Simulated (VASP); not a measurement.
# Si3Sn (P-4m2) in VASP: single point with HSE06

Aim: the single point of Si3Sn with HSE06.

Program: VASP 6.6.1. These are calculated values, not measurements. Logs are shortened: lines on timing, memory, paths and dates and some standing lists are left out, and cuts for length are marked.

### Step 1. The cell of the first run

It takes space group P-4m2 (No. 115, tetragonal). Conventional cell: a = 4.038 Å, b = 4.038 Å, c = 5.749 Å, α = 90.00°, β = 90.00°, γ = 90.00°. Si (site symmetry 2mm) has 2 Si at 2.40 Å and 2 Sn at 2.56 Å within 3.2 Å. Within 3.2 Å of Si (site symmetry -4m2) lie 4 Si at 2.40 Å. Sn (site symmetry -4m2) has 4 Si at 2.56 Å within 3.4 Å.

### Step 2. Single point, HSE06

Input file POSCAR:

```
Si3Sn
1.0
    4.0376389110      0.0000000000      0.0000000000
    0.0000000000      4.0376389110      0.0000000000
    0.0000000000      0.0000000000      5.7486205295
Si Sn
3 1
Direct
    0.5000000000      0.0000000000      0.7746010627
    0.5000000000      0.5000000000      0.0000000000
    0.0000000000      0.5000000000      0.2253989373
    0.0000000000      0.0000000000      0.5000000000
```

Input file INCAR.step1:

```
SYSTEM = Si3Sn
PREC = Accurate
ENCUT = 520
EDIFF = 1E-5
ISMEAR = 0
SIGMA = 0.01
LREAL = .FALSE.
LASPH = .TRUE.
NELM = 100
ALGO = Normal
ISIF = 2
LWAVE = .TRUE.
LCHARG = .FALSE.
NBANDS = 21
GGA = PE
```

Input file INCAR.step2:

```
SYSTEM = Si3Sn
PREC = Accurate
ENCUT = 520
EDIFF = 1E-6
ISMEAR = 0
SIGMA = 0.01
LREAL = .FALSE.
LASPH = .TRUE.
NELM = 100
ALGO = Normal
ISIF = 2
LWAVE = .FALSE.
LCHARG = .FALSE.
GGA = PE
LHFCALC = .TRUE.
HFSCREEN = 0.2079
PRECFOCK = Normal
NBANDS = 21
ISTART = 1
```

Input file KPOINTS:

```
regular mesh
0
G
  4 4 4
  0 0 0
```

Potentials or basis: VASP PAW PBE potentials, release 64 (Si, Sn_d).

Launch:

```sh
$ cat potpaw_PBE.64/Si/POTCAR potpaw_PBE.64/Sn_d/POTCAR > POTCAR
$ cp INCAR.step1 INCAR
$ mpirun -np 1 vasp_std > vasp.out
$ cp INCAR.step2 INCAR
$ mpirun -np 1 vasp_std > vasp.out
```

OUTCAR:

```text
SYSTEM = Si3Sn
   PREC = Accurate
   ENCUT = 520
   EDIFF = 1E-6
   ISMEAR = 0
   LREAL = .FALSE.
   LASPH = .TRUE.
   NELM = 100
   ISIF = 2
   GGA = PE
   LHFCALC = .TRUE.
   HFSCREEN = 0.2079
   PRECFOCK = Normal
   ISTART = 1

 ion  position               nearest neighbor table
   1  0.500  0.000  0.775-   2 2.40   2 2.40   4 2.56   4 2.56
   2  0.500  0.500  0.000-   1 2.40   3 2.40   1 2.40   3 2.40
   3  0.000  0.500  0.225-   2 2.40   2 2.40   4 2.56   4 2.56
   4  0.000  0.000  0.500-   1 2.56   3 2.56   3 2.56   1 2.56

  LATTYP: Found a simple tetragonal cell.
 ALAT       =     4.0376389110
 C/A-ratio  =     1.4237579576

  Lattice vectors:

 A1 = (   4.0376389110,   0.0000000000,   0.0000000000)
 A2 = (   0.0000000000,   4.0376389110,   0.0000000000)
 A3 = (   0.0000000000,   0.0000000000,   5.7486205295)

Analysis of symmetry for initial positions (statically):
=====================================================================
 Subroutine PRICEL returns:
 Original cell was already a primitive cell.

 Routine SETGRP: Setting up the symmetry group for a
 simple tetragonal supercell.

 Subroutine GETGRP returns: Found  8 space group operations
 (whereof  8 operations were pure point group operations)
 out of a pool of 16 trial point group operations.

The static configuration has the point symmetry D_2d.

Analysis of symmetry for dynamics (positions and initial velocities):
=====================================================================
 Subroutine PRICEL returns:
 Original cell was already a primitive cell.

 Routine SETGRP: Setting up the symmetry group for a
 simple tetragonal supercell.

 Subroutine GETGRP returns: Found  8 space group operations
 (whereof  8 operations were pure point group operations)
 out of a pool of 16 trial point group operations.

The dynamic configuration has the point symmetry D_2d.

 Subroutine INISYM returns: Found  8 space group operations
 (whereof  8 operations are pure point group operations),
 and found     1 'primitive' translations

----------------------------------------------------------------------------------------

                                     Primitive cell

  volume of cell :      93.7170

  direct lattice vectors                    reciprocal lattice vectors
     4.037638911  0.000000000  0.000000000     0.247669497  0.000000000  0.000000000
     0.000000000  4.037638911  0.000000000     0.000000000  0.247669497  0.000000000
     0.000000000  0.000000000  5.748620530     0.000000000  0.000000000  0.173954777

  length of vectors
     4.037638911  4.037638911  5.748620530     0.247669497  0.247669497  0.173954777

  position of ions in fractional coordinates (direct lattice)
     0.500000000  0.000000000  0.774601063
     0.500000000  0.500000000  0.000000000
     0.000000000  0.500000000  0.225398937
     0.000000000  0.000000000  0.500000000

  ion indices of the primitive-cell ions
   primitive index   ion index
                 1           1
                 2           2
                 3           3
                 4           4

----------------------------------------------------------------------------------------

 KPOINTS: regular mesh

Automatic generation of k-mesh.
 Grid dimensions read from file:
 generate k-points for:    4    4    4

 Generating k-lattice:

  Cartesian coordinates                     Fractional coordinates (reciprocal lattice)
     0.061917374  0.000000000  0.000000000     0.250000000  0.000000000  0.000000000
     0.000000000  0.061917374  0.000000000     0.000000000  0.250000000  0.000000000
     0.000000000  0.000000000  0.043488694     0.000000000  0.000000000  0.250000000

  Length of vectors
     0.061917374  0.061917374  0.043488694

  Shift w.r.t. Gamma in fractional coordinates (k-lattice)
     0.000000000  0.000000000  0.000000000

 Subroutine IBZKPT returns following result:
 ===========================================

 Found     18 irreducible k-points:

 Following reciprocal coordinates:
            Coordinates               Weight
  0.000000  0.000000  0.000000      1.000000
  0.250000  0.000000  0.000000      4.000000
  0.500000  0.000000  0.000000      2.000000
  0.250000  0.250000  0.000000      4.000000
  0.500000  0.250000  0.000000      4.000000
  0.500000  0.500000  0.000000      1.000000
[... 10 lines left out ...]
  0.500000  0.250000  0.500000      4.000000
  0.500000  0.500000  0.500000      1.000000
   k-points           NKPTS =     18   k-points in BZ     NKDIM =     64   number of bands    NBANDS=     21
   number of dos      NEDOS =    301   number of ions     NIONS =      4
   total plane-waves  NPLWV =  43200
   dimension x,y,z NGX =    30 NGY =   30 NGZ =   48
   dimension x,y,z NGXF=    60 NGYF=   60 NGZF=   96
   ions per type =               3   1
   NGX,Y,Z   is equivalent  to a cutoff of  12.35, 12.35, 13.88 a.u.
   NGXF,Y,Z  is equivalent  to a cutoff of  24.70, 24.70, 27.76 a.u.
 SYSTEM =  Si3Sn
   PREC   = accura    normal or accurate (medium, high low for compatibility)
   ISTART =      1    job   : 0-new  1-cont  2-samecut
   ICHARG =      0    charge: 1-file 2-atom 10-const
   ISPIN  =      1    spin polarized calculation?
   LNONCOLLINEAR =      F non collinear calculations
   LSORBIT =      F    spin-orbit coupling
   LASPH  =      T    aspherical Exc in radial PAW
   ENCUT  =  520.0 eV  38.22 Ry    6.18 a.u.   7.51  7.51 10.69*2*pi/ulx,y,z
   NELM   =    100;   NELMIN=  2; NELMDL=  0     # of ELM steps
   EDIFF  = 0.1E-05   stopping-criterion for ELM
   LREAL  =      F    real-space projection
   EDIFFG = 0.1E-04   stopping-criterion for IOM
   NSW    =      0    number of steps for IOM
   IBRION =     -1    ionic relax: 0-MD 1-quasi-New 2-CG
   NFREE  =      0    steps in history (QN), initial steepest desc. (CG)
   ISIF   =      2    stress and relaxation
   ISYM   =      3    0-nonsym 1-usesym 2-fastsym
   POTIM  = 0.5000    time-step for ionic-motion
   TEBEG  =    0.0;   TEEND  =   0.0 temperature during run
   PSTRESS=    0.0 pullay stress
   NELECT =      26.0000    total number of electrons
   NUPDOWN=      -1.0000    fix difference up-down
   EMIN   =  10.00;   EMAX   =-10.00  energy-range for DOS
   EFERMI =   0.00;   METHOD = LEGACY
   ISMEAR =     0;   SIGMA  =   0.01  broadening in eV -4-tet -1-fermi 0-gaus
   EFERMI_NEDOS =   21; number of points for ismear=-14 and -15
   IALGO  =     38    algorithm
   IMIX   =      1    mixing-type and parameters
     AMIX     =   0.40;   BMIX     =  1.00
     AMIX_MAG =   1.60;   BMIX_MAG =  1.00
  volume/ion in A,a.u.               =      23.43       158.11
  Fermi-wavevector in a.u.,A,eV,Ry     =   1.067726  2.017709 15.511165  1.140038
  Thomas-Fermi vector in A             =   2.203351
   LORBIT       =      0    0 simple, 1 ext, 2 COOP (PROOUT), +10 PAW based schemes
   GGA     = PE    functional components
   LHFCALC =     T    Hartree Fock is set to
   PRECFOCK=normal    Normal, Fast or Accurate (Low or Medium for compatibility)
   ENCUT4O =  -1.0   cutoff for four orbital integrals eV
   NKREDX  =     1    reduce k-point grid by
   NKREDY  =     1    reduce k-point grid by
   NKREDZ  =     1    reduce k-point grid by
   AEXX    =    0.2500 exact exchange contribution
   HFSCREEN=    0.2079 screening length (either q_TF or 0.3 A-1)
   HFSCREENC=   0.2079 screening length for correlation (either q_TF or 0.3 A-1)
   ENCUTFOCK=  -1.0 apply spherical cutoff to Coloumb kernel
   IVDW    =     0    specifies the selected vdW correction
   LEPSILON=     F    determine dielectric tensor
   LRPA    =     F    only Hartree local field effects (RPA)
 non-spin polarized calculation
 Gauss-broadening in eV      SIGMA  =   0.01
  energy-cutoff  :      520.00
  volume of cell :       93.72
 maximum number of plane-waves:      2566
  NGX = 24; NGY = 24; NGZ = 36

 number of electron      26.0000018 magnetization

 Free energy of the ion-electron system (eV)
  ---------------------------------------------------
  ext. energy  EPLUGINS =         0.00000000
  ---------------------------------------------------
  free energy    TOTEN  =       -22.73035977 eV

  energy without entropy =      -22.73035977  energy(sigma->0) =      -22.73035977

 E-fermi :   5.7841     XC(G=0):  -7.7437

 val. band max:        5.6732567557   @ k =   0.0000   0.0000   0.0000
 cond. band min:       6.4378856513   @ k =   0.5000   0.5000   0.0000
 fundamental gap:      0.7646288955
 Fermi energy:         5.7840978151

 k-point     1 :       0.0000    0.0000    0.0000
  band No.  band energies     occupation
      1     -17.6405      2.00000
      2     -17.6003      2.00000
      3     -17.6003      2.00000
      4     -17.5567      2.00000
      5     -17.5566      2.00000
      6      -7.3149      2.00000
[... 13 lines left out ...]
     20      13.2066      0.00000
     21      14.0155      0.00000

 k-point     2 :       0.2500    0.0000    0.0000
  band No.  band energies     occupation
      1     -17.6283      2.00000
      2     -17.6073      2.00000
      3     -17.5998      2.00000
      4     -17.5608      2.00000
      5     -17.5517      2.00000
      6      -6.7659      2.00000
[... 13 lines left out ...]
     20      12.4032      0.00000
     21      13.8599      0.00000

 k-point     3 :       0.5000    0.0000    0.0000
  band No.  band energies     occupation
      1     -17.6165      2.00000
      2     -17.6153      2.00000
      3     -17.5994      2.00000
      4     -17.5648      2.00000
      5     -17.5454      2.00000
      6      -5.4001      2.00000
[... 13 lines left out ...]
     20      11.8009      0.00000
     21      12.1245      0.00000
[... 313 lines left out ...]
 k-point    17 :       0.5000    0.2500    0.5000
  band No.  band energies     occupation
      1     -17.6162      2.00000
      2     -17.6099      2.00000
      3     -17.5963      2.00000
      4     -17.5696      2.00000
      5     -17.5429      2.00000
      6      -4.6383      2.00000
[... 13 lines left out ...]
     20      12.9953      0.00000
     21      13.3974      0.00000

 k-point    18 :       0.5000    0.5000    0.5000
  band No.  band energies     occupation
      1     -17.6154      2.00000
      2     -17.6154      2.00000
      3     -17.5832      2.00000
      4     -17.5744      2.00000
      5     -17.5398      2.00000
      6      -3.3010      2.00000
[... 13 lines left out ...]
     20      10.8731      0.00000
     21      10.8837      0.00000

------------------------ aborting loop because EDIFF is reached ----------------------------------------

  FORCE on cell =-STRESS in cart. coord.  units (eV):
  Direction    XX          YY          ZZ          XY          YZ          ZX
  --------------------------------------------------------------------------------------
  -------------------------------------------------------------------------------------
  Total       -0.0829791     -0.0829791     -0.6026190      0.0000000      0.0000000     -0.0000000
  in kB       -1.4186019     -1.4186019    -10.3023150      0.0000000      0.0000000     -0.0000000
  external PRESSURE =      -4.3798396 kB  Pullay stress =       0.0000000 kB

 VOLUME and BASIS-vectors are now :
 -----------------------------------------------------------------------------
  energy-cutoff  :      520.00
  volume of cell :       93.72
      direct lattice vectors                 reciprocal lattice vectors
     4.037638911  0.000000000  0.000000000     0.247669497  0.000000000  0.000000000
     0.000000000  4.037638911  0.000000000     0.000000000  0.247669497  0.000000000
     0.000000000  0.000000000  5.748620530     0.000000000  0.000000000  0.173954777

 POSITION                                       TOTAL-FORCE (eV/Angst)
 -----------------------------------------------------------------------------------
      2.01882      0.00000      4.45289        -0.000000     -0.000000      0.001635
      2.01882      2.01882      0.00000         0.000000      0.000000      0.000000
      0.00000      2.01882      1.29573         0.000000     -0.000000     -0.001635
      0.00000      0.00000      2.87431        -0.000000     -0.000000      0.000000
 -----------------------------------------------------------------------------------
    total drift:                                0.000002     -0.000014     -0.000002

  FREE ENERGIE OF THE ION-ELECTRON SYSTEM (eV)
  ---------------------------------------------------
  free  energy   TOTEN  =       -22.7303597662 eV

  energy  without entropy=      -22.7303597662  energy(sigma->0) =      -22.73035977
```

Wall time 52 min (1 thread of AMD EPYC 7R13 (Zen 3), shared host); peak memory 0.31 GiB.

What came out:

```yaml
Free_energy: -22.7304 eV
Pressure: -0.4 GPa
Band_gap_on_the_k_mesh: 0.76 eV (least direct gap 1.05 eV)
```

Caveat: the PAW data sets were made with another functional, which shifts forces and pressure a little; spin-orbit coupling is left out, which moves the levels of the heavy elements.
